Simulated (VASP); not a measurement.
# TlPbCl₃ in VASP 6.6.1, single-point calculation

INCAR

```
LASPH = .TRUE.
ENCUT = 520
LWAVE = .FALSE.
IBRION = -1
LMAXMIX = 6
GGA = PE
LCHARG = .FALSE.
ISIF = 2
NSW = 0
PREC = Accurate
LREAL = .FALSE.
ISMEAR = 0
NBANDS = 32
NELM = 94
SIGMA = 0.3
EDIFF = 1E-7
```

KPOINTS

```
KPOINTS created by Atomic Simulation Environment
0
Gamma
4 4 4
0 0 0
```

POSCAR

```
Tl Pb Cl
 1.0000000000000000
     5.6256579576679870   -0.0000000000000000    0.0000000000000000
     0.0000000000000000    5.6256579576679870    0.0000000000000000
     0.0000000000000000    0.0000000000000000    5.6256579576679870
 Tl  Pb  Cl
   1   1   3
Cartesian
  0.0000000000000000 -0.0000000000000000  0.0000000000000000
  2.8128289788339940  2.8128289788339940  2.8128289788339940
  2.8128289788339940  2.8128289788339940  0.0000000000000000
  2.8128289788339940 -0.0000000000000000  2.8128289788339940
  0.0000000000000000  2.8128289788339940  2.8128289788339940
```

The recommended PBE PAW datasets give the neutral cell 48 valence electrons.

Command

```
mpirun -np 1 vasp_std
```

OSZICAR

```
N       E                     dE             d eps       ncg     rms          rms(c)
DAV:   1     0.422295106361E+03    0.42230E+03   -0.21966E+04   640   0.138E+03
DAV:   2     0.322440624247E+02   -0.39005E+03   -0.36344E+03   728   0.340E+02
DAV:   3    -0.163423360012E+02   -0.48586E+02   -0.47746E+02   848   0.120E+02
DAV:   4    -0.177666532693E+02   -0.14243E+01   -0.14229E+01   744   0.248E+01
DAV:   5    -0.178207923428E+02   -0.54139E-01   -0.54135E-01   952   0.502E+00    0.556E+00
DAV:   6    -0.166098957355E+02    0.12109E+01   -0.16830E+00   840   0.121E+01    0.358E+00
DAV:   7    -0.164845488768E+02    0.12535E+00   -0.86938E-01   832   0.428E+00    0.208E+00
DAV:   8    -0.164782299017E+02    0.63190E-02   -0.16239E-01   880   0.296E+00    0.420E-01
DAV:   9    -0.164687933275E+02    0.94366E-02   -0.37013E-02   920   0.135E+00    0.226E-01
DAV:  10    -0.164695859018E+02   -0.79257E-03   -0.47544E-03   832   0.371E-01    0.796E-02
DAV:  11    -0.164696347903E+02   -0.48889E-04   -0.54859E-04   848   0.147E-01    0.206E-02
DAV:  12    -0.164696452053E+02   -0.10415E-04   -0.73880E-05   808   0.585E-02    0.603E-03
DAV:  13    -0.164696474275E+02   -0.22222E-05   -0.44299E-06   864   0.103E-02    0.348E-03
DAV:  14    -0.164696481699E+02   -0.74241E-06   -0.13306E-06   752   0.745E-03    0.731E-04
DAV:  15    -0.164696482028E+02   -0.32943E-07   -0.82252E-08   584   0.217E-03
   1 F= -.16469648E+02 E0= -.16469647E+02  d E =-.188582E-05
```

From OUTCAR

```
k-points           NKPTS =     10   k-points in BZ     NKDIM =     10   number of bands    NBANDS=     32

   NELECT =      48.0000    total number of electrons

   dimension x,y,z NGX =    42 NGY =   42 NGZ =   42
   dimension x,y,z NGXF=    84 NGYF=   84 NGZF=   84

  energy-cutoff  :      520.00
  volume of cell :      178.04
      direct lattice vectors                 reciprocal lattice vectors
     5.625657958  0.000000000  0.000000000     0.177756985  0.000000000  0.000000000
     0.000000000  5.625657958  0.000000000     0.000000000  0.177756985  0.000000000
     0.000000000  0.000000000  5.625657958     0.000000000  0.000000000  0.177756985

 k-points in reciprocal lattice and weights: KPOINTS created by Atomic Simulation Env
   0.00000000  0.00000000  0.00000000       0.016
   0.25000000  0.00000000  0.00000000       0.094
   0.50000000  0.00000000  0.00000000       0.047
   0.25000000  0.25000000  0.00000000       0.188
   0.50000000  0.25000000  0.00000000       0.188
   0.50000000  0.50000000  0.00000000       0.047
   0.25000000  0.25000000  0.25000000       0.125
   0.50000000  0.25000000  0.25000000       0.188
   ...

 E-fermi :   2.8319

 k-point     1 :       0.0000    0.0000    0.0000
  band No.  band energies     occupation
      1     -14.7753      2.00000
      2     -14.7753      2.00000
      3     -14.5439      2.00000
      4     -14.5439      2.00000
      5     -14.5439      2.00000
      6     -13.0994      2.00000
      7     -12.2503      2.00000
      8     -12.2503      2.00000
      9      -9.8033      2.00000
     10      -9.8033      2.00000
     11      -9.8015      2.00000
     12      -9.8015      2.00000
     13      -9.8015      2.00000
     14      -4.6014      2.00000
     15      -3.5731      2.00000
     16      -2.6316      2.00000
     17      -2.6316      2.00000
     18      -2.6316      2.00000
     19      -0.6042      2.00000
     20      -0.6042      2.00000
     21      -0.6042      2.00000
     22      -0.5611      2.00000
     23      -0.5611      2.00000
     24      -0.5611      2.00000
     25       5.2048      0.00000
     26       5.2048      0.00000
     27       5.2048      0.00000
     28       7.8645      0.00000
     29       7.8645      0.00000
     30       7.9764      0.00000
     31       8.2235      0.00000
     32       8.2235      0.00000

 ...

  Total        0.8993195      0.8993195      0.8993195      0.0000000      0.0000000     -0.0000000
  in kB        8.0929080      8.0929080      8.0929080      0.0000000      0.0000000     -0.0000000
  external PRESSURE =       8.0929080 kB  Pullay stress =       0.0000000 kB

 POSITION                                       TOTAL-FORCE (eV/Angst)
 -----------------------------------------------------------------------------------
      0.00000      0.00000      0.00000         0.000000      0.000000      0.000000
      2.81283      2.81283      2.81283         0.000000      0.000000      0.000000
      2.81283      2.81283      0.00000         0.000000      0.000000      0.000000
      2.81283      0.00000      2.81283         0.000000      0.000000      0.000000
      0.00000      2.81283      2.81283         0.000000      0.000000      0.000000
 -----------------------------------------------------------------------------------
    total drift:                                0.000000     -0.000000     -0.000000

  FREE ENERGIE OF THE ION-ELECTRON SYSTEM (eV)
  ---------------------------------------------------
  free  energy   TOTEN  =       -16.4696482028 eV

  energy  without entropy=      -16.4696463170  energy(sigma->0) =      -16.46964726
```

It converged. Results: gap between bands v and c on the k mesh 1.75 eV; least direct gap on the k mesh 2.07 eV; pressure 0.8 GPa. Band v is the last that the valence electrons fill when counted band by band, and c is the next.

On sound settings PBE gives a gap of 1.75 eV on its mesh and a pressure of 0.8 GPa for the intended cell.

The run took about 58 s on one core of a shared host (Intel Xeon Platinum 8488C) and held 0.27 GiB at most.
